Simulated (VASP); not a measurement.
OSZICAR of a VASP run on Te₂Mo (space group P6_3/mmc):

### OSZICAR
```
       N       E                     dE             d eps       ncg     rms          rms(c)
DAV:   1     0.151272764900E+03    0.15127E+03   -0.12181E+04  1056   0.110E+03
DAV:   2    -0.254960829612E+02   -0.17677E+03   -0.17131E+03  1458   0.208E+02
DAV:   3    -0.370434957723E+02   -0.11547E+02   -0.11465E+02  1306   0.553E+01
DAV:   4    -0.375064722808E+02   -0.46298E+00   -0.46216E+00  1680   0.109E+01
DAV:   5    -0.375129842871E+02   -0.65120E-02   -0.65090E-02  1326   0.144E+00    0.201E+01
RMM:   6    -0.365370028227E+02    0.97598E+00   -0.88088E+00  1157   0.122E+01    0.759E+00
RMM:   7    -0.361574791488E+02    0.37952E+00   -0.36746E+00  1087   0.784E+00    0.589E+00
RMM:   8    -0.359882298549E+02    0.16925E+00   -0.87648E-01  1056   0.532E+00    0.811E-01
RMM:   9    -0.360153573376E+02   -0.27127E-01   -0.43254E-01  1158   0.226E+00    0.622E-01
RMM:  10    -0.360028022640E+02    0.12555E-01   -0.45640E-02  1097   0.987E-01    0.298E-01
RMM:  11    -0.360034089102E+02   -0.60665E-03   -0.36381E-02  1142   0.759E-01    0.242E-01
RMM:  12    -0.360033972551E+02    0.11655E-04   -0.53638E-03  1185   0.334E-01    0.142E-01
RMM:  13    -0.360032734330E+02    0.12382E-03   -0.13215E-03  1259   0.135E-01    0.867E-02
RMM:  14    -0.360031763330E+02    0.97100E-04   -0.75312E-04  1208   0.923E-02    0.303E-02
RMM:  15    -0.360031838160E+02   -0.74830E-05   -0.15541E-04  1141   0.462E-02    0.107E-02
RMM:  16    -0.360031879800E+02   -0.41640E-05   -0.53201E-05   821   0.258E-02
   1 F= -.36003188E+02 E0= -.36003188E+02  d E =-.360032E+02
       N       E                     dE             d eps       ncg     rms          rms(c)
DAV:   1    -0.360708534636E+02   -0.67670E-01   -0.26254E+00  1200   0.761E+00    0.128E+00
RMM:   2    -0.360768211797E+02   -0.59677E-02   -0.99189E-02  1059   0.175E+00    0.622E-01
RMM:   3    -0.360780401334E+02   -0.12190E-02   -0.13136E-02  1106   0.657E-01    0.447E-01
RMM:   4    -0.360783325860E+02   -0.29245E-03   -0.31834E-03  1157   0.321E-01    0.743E-02
RMM:   5    -0.360784136462E+02   -0.81060E-04   -0.11664E-03  1231   0.169E-01    0.593E-02
RMM:   6    -0.360784056345E+02    0.80118E-05   -0.18174E-04  1133   0.732E-02    0.371E-02
RMM:   7    -0.360784171280E+02   -0.11494E-04   -0.92942E-05  1016   0.400E-02    0.317E-02
RMM:   8    -0.360784082327E+02    0.88953E-05   -0.35962E-05   757   0.272E-02
   2 F= -.36078408E+02 E0= -.36078408E+02  d E =-.752203E-01
       N       E                     dE             d eps       ncg     rms          rms(c)
DAV:   1    -0.360902732511E+02   -0.11856E-01   -0.10860E+00  1170   0.491E+00    0.849E-01
RMM:   2    -0.360927260195E+02   -0.24528E-02   -0.40480E-02  1056   0.113E+00    0.418E-01
RMM:   3    -0.360932306242E+02   -0.50460E-03   -0.54009E-03  1104   0.423E-01    0.300E-01
RMM:   4    -0.360933654647E+02   -0.13484E-03   -0.12995E-03  1147   0.207E-01    0.361E-02
RMM:   5    -0.360934041351E+02   -0.38670E-04   -0.47466E-04  1260   0.108E-01    0.402E-02
RMM:   6    -0.360934001521E+02    0.39830E-05   -0.64695E-05   894   0.431E-02
   3 F= -.36093400E+02 E0= -.36093400E+02  d E =-.902122E-01
```

Which electronic solver shows in the log?

It is blocked Davidson (ALGO = Normal, or the opening steps of other solvers) and then RMM-DIIS (ALGO = Fast or VeryFast). The INCAR had ALGO = Fast.

Can the final energy be trusted as converged?

Self-consistency was reached. It stopped with EDIFF = 1E-5, NELM = 100, NSW = 20 and EDIFFG = -0.03 after 3 ionic steps (PBE GGA, plane waves, VASP's PBE PAW potentials (set 64)). Without a dispersion term in the relaxation, distances and binding between the weakly bound layers, chains or molecules are unreliable, and so is what depends on them.

The structure comes from a computed database's Te2Mo entry (P6_3/mmc); how it stands against other phases isn't given here. This run relaxes the ions in a fixed cell. Symmetry was kept, so distortions that lower it aren't found.
